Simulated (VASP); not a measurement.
Computed with PBE GGA, VASP's PBE PAW potentials (set 64) (plane waves; VASP 6.6.1).

A VASP calculation is set up with these files.

**KPOINTS**
```
Automatic mesh
0
Monkhorst-Pack
2 2 2
0 0 0
```

INCAR:
```
ALGO = Fast
EDIFF = 1E-5
EDIFFG = -0.03
ENCUT = 400
GGA = PE
IBRION = 2
ISIF = 2
ISMEAR = 1
ISYM = 0
LASPH = .TRUE.
LCHARG = .FALSE.
LREAL = Auto
LWAVE = .FALSE.
NELM = 100
NELMIN = 4
NSW = 60
PREC = Normal
SIGMA = 0.1
SYSTEM = Na54H
```

### POSCAR
```
Na54H
1.0
 12.5715366210   0.0000000000   0.0000000000
  0.0000000000  12.5715366210   0.0000000000
  0.0000000000   0.0000000000  12.5715366210
Na H
54 1
Cart
  0.0029920257   0.0122823913  -0.0123452490
  4.1911491649   0.0231944851   0.0233956297
  8.3589278431  -0.0172732913  -0.0264756561
 -0.0034948872   4.1627626352  -0.0025520219
  0.0088000756  -0.0130743981   4.2009172488
  2.1006157686   2.0671629097   2.0987300381
  4.1763021801   4.1855045449  -0.0127726812
  4.2019104002  -0.0035200303   4.1702552710
  6.2884083332   2.1118044362   2.0838327672
  8.3646101777   4.1838953882   0.0257590785
  8.4091134173   0.0101703731   4.2142933638
 10.4966925025   2.0880568035   2.0711858014
  0.0090515064   8.3844354909  -0.0081714988
 -0.0162298538   4.1849891119   4.1886851437
  2.0816327483   6.2734859192   2.0927585582
  4.2117916280   8.3861200768  -0.0127726812
 -0.0130995412  -0.0026777373   8.3636421694
  2.0776349997   2.0960900154   6.2614046725
  4.1895400082   4.1823742323   4.2027652647
  6.3003261499   6.2970449788   2.1064238185
  8.3735611118   8.3909475469  -0.0094537955
  4.1948074820  -0.0102835170   8.3777851481
  6.2598835166   2.0800738778   6.3136016926
  8.3651256107   4.2018098279   4.1993960929
 10.4895015835   6.2842974407   2.1009552001
  8.3554706706  -0.0252310740   8.3632524517
 10.4557344361   2.0716509482   6.2638938368
  0.0031428842   8.3625987318   4.2171973887
  2.1059712432  10.4787026336   2.1074798276
 -0.0139418341   4.2157013759   8.4010424908
  2.1086112659   6.2845991576   6.3059581983
  4.2049527121   8.3904824001   4.2149470837
  6.2936632355  10.4683688305   2.0983780351
  2.0773332828   2.0770818521  10.4896021558
  4.2073287325   4.2183791132   8.4017339253
  6.2883454755   6.2615555310   6.2851145906
  8.4062848216   8.3980001790   4.1896280089
 10.4736363043  10.4596316125   2.0762018445
  6.2606000942   2.1184170645  10.4845483981
  8.3599712807   4.1854416872   8.3544146615
 10.4591287510   6.2993832847   6.2946815300
 10.4750443164   2.0819596083  10.4852649757
  0.0269408030   8.3772194289   8.3556592436
  2.0691492125  10.4516612583   6.3128976865
  2.0976614575   6.3056816245  10.4568030168
  4.1763650378   8.3923555590   8.4043739480
  6.2763648011  10.4505926777   6.3072530666
  6.2734230615   6.2999992900  10.4560990107
  8.3925315605   8.4011807777   8.3944298626
 10.4679665413  10.4896650135   6.2644846990
 10.4652888040   6.2810162697  10.4985405183
  2.0748189755  10.4987165199  10.4939267644
  6.3136016926  10.4684694027  10.4588647488
 10.4609641954  10.4956364934  10.5037451345
  4.2022498317   5.2371010117   6.2731967739
```

POTCAR, in this order: Na H (PBE.64 set). Program: vasp_std.

What VASP printed:

**OSZICAR**
```
       N       E                     dE             d eps       ncg     rms          rms(c)
DAV:   1    -0.811851175037E+01   -0.81185E+01   -0.94444E+03   440   0.487E+02
DAV:   2    -0.682383869434E+02   -0.60120E+02   -0.56297E+02   492   0.614E+01
DAV:   3    -0.739178678270E+02   -0.56795E+01   -0.54229E+01   560   0.149E+01
DAV:   4    -0.741394589989E+02   -0.22159E+00   -0.21975E+00   552   0.316E+00
DAV:   5    -0.741491602856E+02   -0.97013E-02   -0.97000E-02   640   0.721E-01    0.407E+00
RMM:   6    -0.733662238578E+02    0.78294E+00   -0.94821E-01   472   0.108E+00    0.188E+00
RMM:   7    -0.732106302957E+02    0.15559E+00   -0.92702E-01   492   0.123E+00    0.820E-01
RMM:   8    -0.732064428706E+02    0.41874E-02   -0.30871E-02   440   0.386E-01    0.466E-01
RMM:   9    -0.732059017680E+02    0.54110E-03   -0.86526E-03   440   0.266E-01    0.974E-02
RMM:  10    -0.732058588512E+02    0.42917E-04   -0.32952E-03   465   0.117E-01    0.282E-02
RMM:  11    -0.732058753896E+02   -0.16538E-04   -0.69818E-04   486   0.614E-02    0.126E-02
RMM:  12    -0.732058957900E+02   -0.20400E-04   -0.27449E-04   471   0.350E-02    0.567E-03
RMM:  13    -0.732058970056E+02   -0.12157E-05   -0.14556E-05   316   0.102E-02
   1 F= -.73205897E+02 E0= -.73199599E+02  d E =-.732059E+02
       N       E                     dE             d eps       ncg     rms          rms(c)
DAV:   1    -0.732135731061E+02   -0.76773E-02   -0.76142E-03   560   0.259E-01    0.135E-02
RMM:   2    -0.732136079645E+02   -0.34858E-04   -0.50428E-04   450   0.511E-02    0.147E-02
RMM:   3    -0.732136034864E+02    0.44781E-05   -0.58348E-05   335   0.199E-02    0.866E-03
RMM:   4    -0.732136027866E+02    0.69980E-06   -0.22060E-05   306   0.101E-02
   2 F= -.73213603E+02 E0= -.73207181E+02  d E =-.770578E-02
       N       E                     dE             d eps       ncg     rms          rms(c)
DAV:   1    -0.732330001492E+02   -0.19397E-01   -0.69927E-02   496   0.780E-01    0.420E-02
RMM:   2    -0.732333255418E+02   -0.32539E-03   -0.47072E-03   456   0.156E-01    0.462E-02
RMM:   3    -0.732332832763E+02    0.42265E-04   -0.54573E-04   440   0.596E-02    0.274E-02
RMM:   4    -0.732332788744E+02    0.44019E-05   -0.26224E-04   444   0.319E-02    0.565E-03
RMM:   5    -0.732332821175E+02   -0.32431E-05   -0.53401E-05   330   0.168E-02
   3 F= -.73233282E+02 E0= -.73226537E+02  d E =-.273851E-01
       N       E                     dE             d eps       ncg     rms          rms(c)
DAV:   1    -0.732559215095E+02   -0.22643E-01   -0.28765E-01   440   0.156E+00    0.896E-02
RMM:   2    -0.732571127508E+02   -0.11912E-02   -0.18021E-02   456   0.308E-01    0.938E-02
RMM:   3    -0.732569279095E+02    0.18484E-03   -0.23871E-03   444   0.117E-01    0.503E-02
RMM:   4    -0.732568951598E+02    0.32750E-04   -0.68382E-04   444   0.581E-02    0.824E-03
RMM:   5    -0.732569079751E+02   -0.12815E-04   -0.15969E-04   453   0.301E-02    0.608E-03
RMM:   6    -0.732569102238E+02   -0.22487E-05   -0.20966E-05   329   0.115E-02
   4 F= -.73256910E+02 E0= -.73249769E+02  d E =-.510132E-01
       N       E                     dE             d eps       ncg     rms          rms(c)
DAV:   1    -0.732241467927E+02    0.32761E-01   -0.12311E+00   440   0.311E+00    0.209E-01
RMM:   2    -0.732282909337E+02   -0.41441E-02   -0.68935E-02   464   0.609E-01    0.201E-01
RMM:   3    -0.732272303936E+02    0.10605E-02   -0.90892E-03   444   0.225E-01    0.835E-02
RMM:   4    -0.732271930508E+02    0.37343E-04   -0.22420E-03   447   0.112E-01    0.155E-02
RMM:   5    -0.732272411883E+02   -0.48137E-04   -0.53615E-04   531   0.546E-02    0.102E-02
RMM:   6    -0.732272469100E+02   -0.57217E-05   -0.50669E-05   383   0.154E-02
   5 F= -.73227247E+02 E0= -.73220228E+02  d E =-.213499E-01
       N       E                     dE             d eps       ncg     rms          rms(c)
DAV:   1    -0.732583897760E+02   -0.31149E-01   -0.77163E-01   440   0.245E+00    0.186E-01
RMM:   2    -0.732602517456E+02   -0.18620E-02   -0.38501E-02   454   0.452E-01    0.156E-01
RMM:   3    -0.732595009389E+02    0.75081E-03   -0.65867E-03   444   0.174E-01    0.288E-02
RMM:   4    -0.732596028973E+02   -0.10196E-03   -0.11691E-03   467   0.843E-02    0.137E-02
RMM:   5    -0.732596260716E+02   -0.23174E-04   -0.22403E-04   465   0.345E-02    0.414E-03
RMM:   6    -0.732596289730E+02   -0.29013E-05   -0.27091E-05   347   0.136E-02
   6 F= -.73259629E+02 E0= -.73252416E+02  d E =-.537320E-01
       N       E                     dE             d eps       ncg     rms          rms(c)
DAV:   1    -0.732596644399E+02   -0.38368E-04   -0.91769E-04   496   0.855E-02    0.564E-03
RMM:   2    -0.732596671699E+02   -0.27300E-05   -0.48484E-05   312   0.159E-02    0.516E-03
RMM:   3    -0.732596659290E+02    0.12409E-05   -0.56639E-06   245   0.561E-03    0.162E-03
RMM:   4    -0.732596660172E+02   -0.88209E-07   -0.11326E-06   114   0.276E-03
   7 F= -.73259666E+02 E0= -.73252448E+02  d E =-.537690E-01
       N       E                     dE             d eps       ncg     rms          rms(c)
DAV:   1    -0.732618538455E+02   -0.21879E-02   -0.99129E-03   496   0.309E-01    0.159E-02
RMM:   2    -0.732618455027E+02    0.83428E-05   -0.15897E-04   440   0.372E-02    0.877E-03
RMM:   3    -0.732618412142E+02    0.42885E-05   -0.33672E-05   428   0.144E-02    0.270E-03
RMM:   4    -0.732618414594E+02   -0.24519E-06   -0.56030E-06   243   0.682E-03
   8 F= -.73261841E+02 E0= -.73254614E+02  d E =-.217544E-02
```

**OUTCAR**
```
------------------------ aborting loop because EDIFF is reached ----------------------------------------
  FORCE on cell =-STRESS in cart. coord.  units (eV):
  Direction    XX          YY          ZZ          XY          YZ          ZX
  --------------------------------------------------------------------------------------
  Total        0.5780350      0.4325763      0.4883281      0.0077485     -0.0174042     -0.0124060
  in kB        0.4661220      0.3488255      0.3937832      0.0062483     -0.0140346     -0.0100041
  external PRESSURE =       0.4029102 kB  Pullay stress =       0.0000000 kB
  volume of cell :     1986.85
      direct lattice vectors                 reciprocal lattice vectors
    12.571536621  0.000000000  0.000000000     0.079544771  0.000000000  0.000000000
     0.000000000 12.571536621  0.000000000     0.000000000  0.079544771  0.000000000
     0.000000000  0.000000000 12.571536621     0.000000000  0.000000000  0.079544771
 POSITION                                       TOTAL-FORCE (eV/Angst)
 -----------------------------------------------------------------------------------
     12.54495     12.56525     12.56580        -0.009150     -0.008144      0.000862
      4.19632      0.00289      0.00781        -0.005341     -0.008765     -0.010636
      8.38997     12.55652     12.56292         0.019391      0.005986      0.007110
      0.00077      4.17830     12.56798        -0.001235      0.006316     -0.004187
      0.00227     12.56143      4.19389        -0.003736      0.006089     -0.007471
      2.09865      2.08426      2.11174        -0.000844      0.014840      0.004208
      4.17657      4.19552     12.56473         0.004844      0.001425      0.005029
      4.20107     12.57090      4.18401        -0.004098      0.003716      0.008432
      6.28747      2.10552      2.09815        -0.011623      0.005354      0.008611
      8.37191      4.19352      0.01581         0.005507     -0.004163     -0.007205
      8.38437      0.00586      4.19713        -0.010105     -0.004555     -0.005137
     10.48015      2.07931      2.08072        -0.008368      0.000914      0.012034
      0.00352      8.38977     12.56935        -0.001486     -0.002668     -0.000211
     12.55012      4.18457      4.18521        -0.004720      0.005347      0.002473
      2.08148      6.28421      2.08479         0.001603      0.004928      0.001328
      4.19895      8.38922     12.56528        -0.001327     -0.000177      0.002884
     12.56146      0.00152      8.37200         0.003954     -0.005437      0.009969
      2.07368      2.08437      6.27824        -0.011283     -0.021107      0.004984
      4.18731      4.23353      4.28793         0.006613     -0.006545     -0.010594
      6.29836      6.30059      2.09783        -0.004757     -0.002904      0.003356
      8.37645      8.38534     12.56607        -0.001535      0.002013      0.005151
      4.18413      0.00037      8.38842         0.004671      0.006251     -0.001579
      6.27597      2.07363      6.29611         0.022453     -0.008256     -0.003351
      8.38761      4.18087      4.18521         0.007993      0.000157     -0.009308
     10.48287      6.28629      2.09370        -0.004605      0.003094     -0.004274
      8.36295     12.55934      8.36981         0.007450      0.005844      0.003196
     10.46918      2.08090      6.27856         0.005912      0.002103      0.008957
      0.01087      8.35957      4.21089         0.008275     -0.005518      0.001357
      2.09961     10.46875      2.10199        -0.003966     -0.002480      0.001890
     12.55100      4.19680      8.40064         0.003127     -0.004660     -0.004426
      2.20905      6.22914      6.29380        -0.020521      0.015832     -0.000584
      4.19450      8.40250      4.19789         0.003383      0.014382     -0.023187
      6.29357     10.47467      2.09892         0.002063      0.003720     -0.004916
      2.08998      2.08833     10.46172         0.009944      0.012238     -0.012764
      4.19087      4.25378      8.29548         0.001653     -0.021152      0.006775
      6.19388      6.23531      6.28780         0.006968      0.017955      0.000479
      8.38616      8.38635      4.19182        -0.011149     -0.010977      0.003532
     10.48151     10.48294      2.05331        -0.004618     -0.001923     -0.004752
      6.27104      2.10889     10.47286        -0.003610      0.007198     -0.008194
      8.38194      4.17351      8.37760         0.004994      0.004541      0.010175
     10.46108      6.29635      6.29616         0.000751     -0.008204     -0.004899
     10.46211      2.08258     10.47571        -0.001677     -0.004170      0.003802
      0.00957      8.37624      8.37434        -0.001847     -0.009410      0.001680
      2.08149     10.45972      6.30061         0.005365      0.005326     -0.010721
      2.08329      6.30397     10.48363        -0.005537     -0.004545      0.009102
      4.18238      8.40734      8.40703        -0.002467      0.011408      0.009507
      6.28693     10.44720      6.29546         0.003153      0.004172      0.001153
      6.29752      6.29880     10.47493         0.002061     -0.008346      0.000823
      8.38865      8.38573      8.38560        -0.006859     -0.010286     -0.007196
     10.47691     10.48169      6.27594         0.000617     -0.003006      0.007946
     10.46507      6.28413     10.49100         0.004725      0.002687     -0.004556
      2.08857     10.49107     10.48109         0.003919     -0.007888     -0.005486
      6.29595     10.47382     10.46767        -0.010231      0.010612      0.006193
     10.46528     10.49892     10.51684        -0.002912     -0.003134      0.001165
      4.19701      5.23146      6.28568         0.008215     -0.006026      0.001472
 -----------------------------------------------------------------------------------
    total drift:                               -0.022501     -0.011042     -0.012088
  FREE ENERGIE OF THE ION-ELECTRON SYSTEM (eV)
  ---------------------------------------------------
  free  energy   TOTEN  =       -73.2618414594 eV

  energy  without entropy=      -73.2401604831  energy(sigma->0) =      -73.25461447

 reached required accuracy - stopping structural energy minimisation
```
(Selected blocks of OUTCAR.)

**CONTCAR**
```
Na54H
   1.00000000000000
    12.5715366209999999    0.0000000000000000    0.0000000000000000
     0.0000000000000000   12.5715366209999999    0.0000000000000000
     0.0000000000000000    0.0000000000000000   12.5715366209999999
  Na              H
    54     1
Direct
     0.9978849556324960    0.9994996424167197    0.9995440458292232
     0.3337952062337385    0.0002299016781034    0.0006213507555262
     0.6673782770903829    0.9988057138779151    0.9993145485253319
     0.0000615116501274    0.3323621118900529    0.9997168579868471
     0.0001803064019185    0.9991961598250005    0.3336022928105427
     0.1669367076151552    0.1657920286527556    0.1679780113208566
     0.3322245477598822    0.3337317362820060    0.9994584752136472
     0.3341735288869936    0.9999497264210127    0.3328160213634432
     0.5001355969548094    0.1674831430945847    0.1668965558005414
     0.6659414767683923    0.3335729109040745    0.0012575915561573
     0.6669326772802473    0.0004664432534414    0.3338600321030019
     0.8336409238004610    0.1653980744319961    0.1655107244440809
     0.0002796058068222    0.6673623235847860    0.9998256777891340
     0.9982965032026377    0.3328605763717541    0.3329112242256272
     0.1655710572280632    0.4998762207857996    0.1658343499895751
     0.3340043937514717    0.6673184538333801    0.9995021743297325
     0.9991987490281735    0.0001206679217224    0.6659490903816981
     0.1649507035432485    0.1658009137595618    0.4994008343183077
     0.3330782775831129    0.3367548615859065    0.3410824066805238
     0.5010012368684289    0.5011787030422817    0.1668716516983133
     0.6663029746252643    0.6670100656403026    0.9995653320394912
     0.3328253878156013    0.0000291880586987    0.6672550505582667
     0.4992204357176193    0.1649463894080746    0.5008224353834598
     0.6671902119409215    0.3325660453848008    0.3329116981816531
     0.8338576937344924    0.5000418765820291    0.1665424891239747
     0.6652290053250852    0.9990297110289653    0.6657749806084314
     0.8327688102989930    0.1655250602589881    0.4994267476544768
     0.0008645924561309    0.6649604120451629    0.3349543124225087
     0.1670132463836495    0.8327341002163628    0.1672026773105267
     0.9983661953346183    0.3338337154252337    0.6682267341472299
     0.1757183262865537    0.4954953141744847    0.5006389389865712
     0.3336502465213049    0.6683752085799242    0.3339201804044332
     0.5006207339955425    0.8332050930952200    0.1669584214665713
     0.1662469496135409    0.1661158667535434    0.8321750244024310
     0.3333615208518868    0.3383656805445052    0.6598622742718198
     0.4926905968282711    0.4959863204376236    0.5001614401904697
     0.6670750211812136    0.6670900805809393    0.3334377497261313
     0.8337496956858892    0.8338631403536032    0.1633300929303719
     0.4988287921184025    0.1677511170288976    0.8330613629743332
     0.6667395218919865    0.3319805503522963    0.6663939012171182
     0.8321243139558704    0.5008416710042078    0.5008263869889058
     0.8322065070953731    0.1656581255170046    0.8332880690744716
     0.0007613031301105    0.6662859850552802    0.6661347704236322
     0.1655713779197992    0.8320163566238478    0.5011802761707235
     0.1657151074821189    0.5014476981509642    0.8339181783882629
     0.3326865288630829    0.6687603261868318    0.6687351431817399
     0.5000922798476044    0.8310197961094213    0.5007708599614340
     0.5009349181768136    0.5010369093341515    0.8332261600838957
     0.6672732597807549    0.6670412156088606    0.6670308252341638
     0.8333836847170032    0.8337635795916406    0.4992183288259002
     0.8324415118541670    0.4998698340703620    0.8345040469943463
     0.1661348619015372    0.8345097925791318    0.8337157992609227
     0.5008098192897805    0.8331375317691021    0.8326481476590027
     0.8324581807036102    0.8351345554522260    0.8365593932280242
     0.3338501435888435    0.4161353733844812    0.4999928534021976
```

The cell is a supercell with a defect, built from Na (bcc): H in a tetrahedral interstitial site, relaxed as one end point of a hop between interstitial sites. The run is not spin-polarised, so no state with unpaired spins was tried.
